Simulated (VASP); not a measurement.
Given:

```xyz
2
Lattice="0.0000 3.3262 3.3262 3.3262 0.0000 3.3262 3.3262 3.3262 0.0000" Properties=species:S:1:pos:R:3 pbc="T T T"
Sn     0.0000     0.0000     0.0000
Sn     1.6631     1.6631     1.6631
```

The numbers are results of PBE GGA, VASP's PBE PAW potentials (set 64) (plane waves; VASP), not measurements. Numerical set-up: 500 eV cut-off, 10×10×10 Γ-centred mesh, first-order Methfessel-Paxton smearing of 0.10 eV, potentials Sn_d.

Energy and stress use the plane-wave basis of the starting cell.

### Question
The ions, cell shape and volume at an external pressure of 5.0 GPa are relaxed. Give the cell that the relaxation ends in.

### Answer

```xyz
2
Lattice="0.0000 3.2092 3.2092 3.2092 0.0000 3.2092 3.2092 3.2092 0.0000" Properties=species:S:1:pos:R:3 pbc="T T T"
Sn     0.0000     0.0000     0.0000
Sn     1.6046     1.6046     1.6046
```
Space group Fd-3m (227), at a tolerance of 0.03 Å.

### Question
How do energy and volume change from the first to the last step?

### Answer
The energy (σ→0) changes by +52.1 meV/atom and the volume by -10.2 %, in 3 ionic steps.

The compound is Sn in the diamond structure, grey tin, stable below 13 °C at ambient pressure. This run relaxes it under an external pressure of 5 GPa, where the denser white tin is the stable form, so the squeezed diamond cell is metastable at best. Symmetry was kept, so distortions that lower it aren't found.
